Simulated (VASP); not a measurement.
Computed with PBE GGA, VASP's PBE PAW potentials (set 64) (plane waves; VASP).

The input files of a VASP run:

**KPOINTS**
```
Automatic mesh
0
Gamma
5 4 1
0 0 0
```

POSCAR:
```
CaSe(110) slab
1
    4.2175117898     0.0000000000     0.0000000000
    0.0000000000     5.9644625786    -0.0000000000
   -0.0000000000    -0.0000000000    31.9827067272
Ca Se
8 8
Direct
  0.0000000000   0.0000000000   0.2692300000
  0.5000000000   0.5000000000   0.3351640000
  0.0000000000   0.0000000000   0.4010990000
  0.5000000000   0.5000000000   0.4670330000
  0.0000000000   0.0000000000   0.5329670000
  0.5000000000   0.5000000000   0.5989010000
  0.0000000000   0.0000000000   0.6648360000
  0.5000000000   0.5000000000   0.7307700000
  0.5000000000   0.0000000000   0.3351640000
  0.0000000000   0.5000000000   0.2692300000
  0.5000000000   0.0000000000   0.4670330000
  0.0000000000   0.5000000000   0.4010990000
  0.5000000000   0.0000000000   0.5989010000
  0.0000000000   0.5000000000   0.5329670000
  0.5000000000   0.0000000000   0.7307700000
  0.0000000000   0.5000000000   0.6648360000
```

### INCAR
```
ISIF  =  2   ! forces and stress, cell fixed
IBRION  =  2   ! conjugate gradients
ALGO  =  Normal
GGA  =  PE   ! PBE
NSW  =  50   ! most ionic steps
LREAL  =  .FALSE.
DIPOL  =  0.5 0.5 0.5
NELMIN  =  4
LCHARG  =  .FALSE.
PREC  =  Normal
IDIPOL  =  3
ISMEAR  =  0   ! Gaussian
NELM  =  100   ! most electronic steps
LMAXMIX  =  4
EDIFF  =  1E-5   ! SCF stop (eV)
ENCUT  =  400   ! plane-wave cut-off (eV)
LWAVE  =  .TRUE.
LDIPOL  =  .TRUE.
EDIFFG  =  -0.03
LASPH  =  .TRUE.   ! aspherical one-centre terms
SYSTEM  =  CaSe(110) slab
SIGMA  =  0.05   ! width (eV)
```

POTCAR, in this order: Ca_sv Se (PBE.64 set). Program: vasp_std.

What VASP printed:

### OUTCAR
```
 ion  position               nearest neighbor table
   1  0.000  0.000  0.269-   9 2.98   9 2.98  10 2.98  10 2.98
   2  0.500  0.500  0.335-  10 2.98  10 2.98   9 2.98   9 2.98  12 2.98  12 2.98
   3  0.000  0.000  0.401-  11 2.98  11 2.98  12 2.98  12 2.98   9 2.98   9 2.98
   4  0.500  0.500  0.467-  12 2.98  14 2.98  12 2.98  14 2.98  11 2.98  11 2.98
   5  0.000  0.000  0.533-  11 2.98  13 2.98  11 2.98  13 2.98  14 2.98  14 2.98
   6  0.500  0.500  0.599-  14 2.98  14 2.98  13 2.98  13 2.98  16 2.98  16 2.98
   7  0.000  0.000  0.665-  15 2.98  15 2.98  16 2.98  16 2.98  13 2.98  13 2.98
   8  0.500  0.500  0.731-  16 2.98  16 2.98  15 2.98  15 2.98
   9  0.500  0.000  0.335-   1 2.98   1 2.98   2 2.98   2 2.98   3 2.98   3 2.98
  10  0.000  0.500  0.269-   2 2.98   2 2.98   1 2.98   1 2.98
  11  0.500  0.000  0.467-   3 2.98   5 2.98   3 2.98   5 2.98   4 2.98   4 2.98
  12  0.000  0.500  0.401-   4 2.98   4 2.98   3 2.98   3 2.98   2 2.98   2 2.98
  13  0.500  0.000  0.599-   5 2.98   5 2.98   6 2.98   6 2.98   7 2.98   7 2.98
  14  0.000  0.500  0.533-   4 2.98   6 2.98   4 2.98   6 2.98   5 2.98   5 2.98
  15  0.500  0.000  0.731-   7 2.98   7 2.98   8 2.98   8 2.98
  16  0.000  0.500  0.665-   8 2.98   8 2.98   7 2.98   7 2.98   6 2.98   6 2.98
  LATTYP: Found a simple orthorhombic cell.
 ALAT       =     4.2175117898
 B/A-ratio  =     1.4142136112
 C/A-ratio  =     7.5833117538
 Subroutine PRICEL returns:
 Original cell was already a primitive cell.
 Subroutine GETGRP returns: Found  8 space group operations
The static configuration has the point symmetry C_2v.
...
```

### OSZICAR
```
...
DAV:   4    -0.732852631540E+02   -0.16556E-03   -0.30605E-03  1812   0.162E-01    0.607E-02
DAV:   5    -0.732853385530E+02   -0.75399E-04   -0.43710E-04  1608   0.608E-02    0.371E-02
DAV:   6    -0.732853646908E+02   -0.26138E-04   -0.86996E-05  1848   0.186E-02    0.212E-02
DAV:   7    -0.732854284106E+02   -0.63720E-04   -0.27400E-05  1140   0.147E-02    0.716E-03
DAV:   8    -0.732854751405E+02   -0.46730E-04   -0.10272E-05  1028   0.732E-03    0.366E-03
DAV:   9    -0.732855305594E+02   -0.55419E-04   -0.83220E-06  1016   0.485E-03    0.191E-03
DAV:  10    -0.732855828871E+02   -0.52328E-04   -0.10200E-05  1036   0.437E-03    0.127E-03
DAV:  11    -0.732856098251E+02   -0.26938E-04   -0.44862E-06  1032   0.316E-03    0.128E-03
DAV:  12    -0.732856209688E+02   -0.11144E-04   -0.16376E-06   992   0.212E-03    0.797E-04
DAV:  13    -0.732856241876E+02   -0.32188E-05   -0.54359E-07   984   0.140E-03
   2 F= -.73285624E+02 E0= -.73285624E+02  d E =-.102371E+00
       N       E                     dE             d eps       ncg     rms          rms(c)
DAV:   1    -0.730861062794E+02    0.19951E+00   -0.83147E+01  1368   0.336E+01    0.310E+00
DAV:   2    -0.733913488975E+02   -0.30524E+00   -0.39633E+00  1560   0.680E+00    0.137E+00
DAV:   3    -0.733908263224E+02    0.52258E-03   -0.11404E-01  2024   0.957E-01    0.723E-01
DAV:   4    -0.733928434699E+02   -0.20171E-02   -0.20695E-02  1776   0.421E-01    0.178E-01
DAV:   5    -0.733937465507E+02   -0.90308E-03   -0.28242E-03  1856   0.149E-01    0.884E-02
DAV:   6    -0.733939288603E+02   -0.18231E-03   -0.48005E-04  1960   0.495E-02    0.511E-02
DAV:   7    -0.733942888889E+02   -0.36003E-03   -0.22931E-04  1272   0.401E-02    0.164E-02
DAV:   8    -0.733945061614E+02   -0.21727E-03   -0.70281E-05  1288   0.183E-02    0.988E-03
DAV:   9    -0.733947144586E+02   -0.20830E-03   -0.43966E-05  1088   0.113E-02    0.519E-03
DAV:  10    -0.733949144186E+02   -0.19996E-03   -0.56181E-05  1116   0.106E-02    0.341E-03
DAV:  11    -0.733950089209E+02   -0.94502E-04   -0.21233E-05  1104   0.690E-03    0.207E-03
DAV:  12    -0.733950494112E+02   -0.40490E-04   -0.64925E-06  1040   0.421E-03    0.153E-03
DAV:  13    -0.733950615155E+02   -0.12104E-04   -0.13933E-06   976   0.262E-03    0.992E-04
DAV:  14    -0.733950772637E+02   -0.15748E-04   -0.51033E-06   988   0.276E-03    0.113E-03
DAV:  15    -0.733950798776E+02   -0.26139E-05   -0.67763E-07   976   0.186E-03
   3 F= -.73395080E+02 E0= -.73395080E+02  d E =-.211826E+00
       N       E                     dE             d eps       ncg     rms          rms(c)
DAV:   1    -0.734028218637E+02   -0.77446E-02   -0.49742E+00  1368   0.744E+00    0.690E-01
DAV:   2    -0.734132484430E+02   -0.10427E-01   -0.16449E-01  1584   0.142E+00    0.302E-01
DAV:   3    -0.734133190033E+02   -0.70560E-04   -0.72561E-03  2072   0.207E-01    0.153E-01
DAV:   4    -0.734133199732E+02   -0.96986E-06   -0.58807E-04  1904   0.775E-02    0.472E-02
DAV:   5    -0.734133435144E+02   -0.23541E-04   -0.15584E-04  1752   0.332E-02    0.139E-02
DAV:   6    -0.734133473405E+02   -0.38261E-05   -0.23801E-05  1280   0.125E-02
   4 F= -.73413347E+02 E0= -.73413347E+02  d E =-.182675E-01
       N       E                     dE             d eps       ncg     rms          rms(c)
DAV:   1    -0.733955897518E+02    0.17754E-01   -0.12674E+01  1368   0.119E+01    0.110E+00
DAV:   2    -0.734226174363E+02   -0.27028E-01   -0.42248E-01  1600   0.228E+00    0.481E-01
DAV:   3    -0.734227632371E+02   -0.14580E-03   -0.18225E-02  2056   0.335E-01    0.246E-01
DAV:   4    -0.734228101734E+02   -0.46936E-04   -0.15782E-03  2016   0.129E-01    0.751E-02
DAV:   5    -0.734228730633E+02   -0.62890E-04   -0.41816E-04  1920   0.537E-02    0.225E-02
DAV:   6    -0.734228847694E+02   -0.11706E-04   -0.68609E-05  1560   0.198E-02    0.147E-02
DAV:   7    -0.734228980945E+02   -0.13325E-04   -0.90385E-06  1000   0.103E-02    0.442E-03
DAV:   8    -0.734229102661E+02   -0.12172E-04   -0.45670E-06   992   0.630E-03    0.247E-03
DAV:   9    -0.734229188118E+02   -0.85457E-05   -0.21927E-06   992   0.449E-03
   5 F= -.73422919E+02 E0= -.73422919E+02  d E =-.278389E-01
       N       E                     dE             d eps       ncg     rms          rms(c)
DAV:   1    -0.734227141623E+02    0.19610E-03   -0.24850E+00  1368   0.637E+00    0.545E-01
DAV:   2    -0.734309179656E+02   -0.82038E-02   -0.10902E-01  1548   0.131E+00    0.239E-01
DAV:   3    -0.734308693995E+02    0.48566E-04   -0.34209E-03  2032   0.170E-01    0.147E-01
DAV:   4    -0.734307442589E+02    0.12514E-03   -0.59662E-04  1744   0.836E-02    0.494E-02
DAV:   5    -0.734307581605E+02   -0.13902E-04   -0.22772E-04  1448   0.350E-02    0.166E-02
DAV:   6    -0.734307585736E+02   -0.41313E-06   -0.32214E-05  1352   0.148E-02
   6 F= -.73430759E+02 E0= -.73430759E+02  d E =-.783976E-02
       N       E                     dE             d eps       ncg     rms          rms(c)
DAV:   1    -0.734190155171E+02    0.11743E-01   -0.47150E+00  1368   0.878E+00    0.752E-01
DAV:   2    -0.734346291843E+02   -0.15614E-01   -0.20750E-01  1552   0.180E+00    0.329E-01
DAV:   3    -0.734345443587E+02    0.84826E-04   -0.65778E-03  2112   0.238E-01    0.202E-01
DAV:   4    -0.734343165363E+02    0.22782E-03   -0.11323E-03  1672   0.120E-01    0.668E-02
DAV:   5    -0.734343591701E+02   -0.42634E-04   -0.43631E-04  1576   0.493E-02    0.229E-02
DAV:   6    -0.734343710180E+02   -0.11848E-04   -0.63633E-05  1528   0.207E-02    0.148E-02
DAV:   7    -0.734343980215E+02   -0.27004E-04   -0.13459E-05  1064   0.110E-02    0.604E-03
DAV:   8    -0.734344365806E+02   -0.38559E-04   -0.88326E-06  1016   0.831E-03    0.266E-03
DAV:   9    -0.734344704565E+02   -0.33876E-04   -0.59573E-06  1016   0.564E-03    0.278E-03
DAV:  10    -0.734345035617E+02   -0.33105E-04   -0.61759E-06  1028   0.441E-03    0.138E-03
DAV:  11    -0.734345192284E+02   -0.15667E-04   -0.23733E-06   992   0.314E-03    0.734E-04
DAV:  12    -0.734345284728E+02   -0.92444E-05   -0.19844E-06   980   0.228E-03
   7 F= -.73434528E+02 E0= -.73434528E+02  d E =-.116097E-01
       N       E                     dE             d eps       ncg     rms          rms(c)
DAV:   1    -0.734340591977E+02    0.46003E-03   -0.13349E+00  1368   0.420E+00    0.390E-01
DAV:   2    -0.734379595976E+02   -0.39004E-02   -0.53060E-02  1544   0.846E-01    0.169E-01
DAV:   3    -0.734379600885E+02   -0.49088E-06   -0.20017E-03  2080   0.119E-01    0.100E-01
DAV:   4    -0.734378839051E+02    0.76183E-04   -0.31482E-04  1600   0.585E-02    0.378E-02
DAV:   5    -0.734378863193E+02   -0.24142E-05   -0.93395E-05  1440   0.240E-02
   8 F= -.73437886E+02 E0= -.73437886E+02  d E =-.335785E-02
       N       E                     dE             d eps       ncg     rms          rms(c)
DAV:   1    -0.734372214936E+02    0.66241E-03   -0.40539E-01  1368   0.229E+00    0.219E-01
DAV:   2    -0.734383990186E+02   -0.11775E-02   -0.16318E-02  1540   0.463E-01    0.937E-02
DAV:   3    -0.734383979056E+02    0.11130E-05   -0.64185E-04  2088   0.659E-02    0.551E-02
DAV:   4    -0.734383743039E+02    0.23602E-04   -0.94743E-05  1440   0.314E-02    0.210E-02
DAV:   5    -0.734383789418E+02   -0.46379E-05   -0.28883E-05  1304   0.136E-02
   9 F= -.73438379E+02 E0= -.73438379E+02  d E =-.385047E-02
       N       E                     dE             d eps       ncg     rms          rms(c)
DAV:   1    -0.734380617756E+02    0.31253E-03   -0.47673E-01  1368   0.264E+00    0.219E-01
DAV:   2    -0.734392163815E+02   -0.11546E-02   -0.16677E-02  1584   0.513E-01    0.960E-02
DAV:   3    -0.734392348280E+02   -0.18446E-04   -0.62003E-04  2064   0.649E-02    0.487E-02
DAV:   4    -0.734392568820E+02   -0.22054E-04   -0.62336E-05  1400   0.261E-02    0.155E-02
DAV:   5    -0.734392663115E+02   -0.94295E-05   -0.86652E-06  1008   0.101E-02
  10 F= -.73439266E+02 E0= -.73439266E+02  d E =-.887370E-03
```

### OUTCAR
```
------------------------ aborting loop because EDIFF is reached ----------------------------------------
  FORCE on cell =-STRESS in cart. coord.  units (eV):
  Direction    XX          YY          ZZ          XY          YZ          ZX
  --------------------------------------------------------------------------------------
  Total        2.8195954     -6.7369787     -0.3985187      0.0000000      0.0000000      0.0000000
  in kB        5.6150617    -13.4163048     -0.7936270      0.0000000      0.0000000      0.0000000
  external PRESSURE =      -2.8649567 kB  Pullay stress =       0.0000000 kB
  volume of cell :      804.53
      direct lattice vectors                 reciprocal lattice vectors
     4.217511790  0.000000000  0.000000000     0.237106628  0.000000000  0.000000000
     0.000000000  5.964462579  0.000000000     0.000000000  0.167659699  0.000000000
     0.000000000  0.000000000 31.982706727     0.000000000  0.000000000  0.031266897
  FREE ENERGIE OF THE ION-ELECTRON SYSTEM (eV)
  ---------------------------------------------------
  free  energy   TOTEN  =       -73.4392663115 eV

  energy  without entropy=      -73.4392663115  energy(sigma->0) =      -73.43926631

 reached required accuracy - stopping structural energy minimisation
```
(Selected blocks of OUTCAR.)

### CONTCAR
```
CaSe(110) slab
   1.00000000000000
     4.2175117897999996    0.0000000000000000    0.0000000000000000
     0.0000000000000000    5.9644625786000001    0.0000000000000000
     0.0000000000000000    0.0000000000000000   31.9827067272000001
  Ca              Se
     8     8
Direct
     0.0000000000000000    0.0000000000000000    0.2756293353355380
     0.5000000000000000    0.5000000000000000    0.3308058690959521
     0.0000000000000000    0.0000000000000000    0.4026916724474219
     0.5000000000000000    0.5000000000000000    0.4657508262369602
     0.0000000000000000    0.0000000000000000    0.5342491737630398
     0.5000000000000000    0.5000000000000000    0.5973083275525780
     0.0000000000000000    0.0000000000000000    0.6691941309040480
     0.5000000000000000    0.5000000000000000    0.7243706646644620
     0.5000000000000000    0.0000000000000000    0.3352049632177457
     0.0000000000000000    0.5000000000000000    0.2675415568508385
     0.5000000000000000    0.0000000000000000    0.4672577629402350
     0.0000000000000000    0.5000000000000000    0.4004368036231382
     0.5000000000000000    0.0000000000000000    0.5995631963768618
     0.0000000000000000    0.5000000000000000    0.5327422370597649
     0.5000000000000000    0.0000000000000000    0.7324584431491615
     0.0000000000000000    0.5000000000000000    0.6647950367822544
```

The cell is a thin slab with vacuum, built from CaSe (rock salt): (110) face.
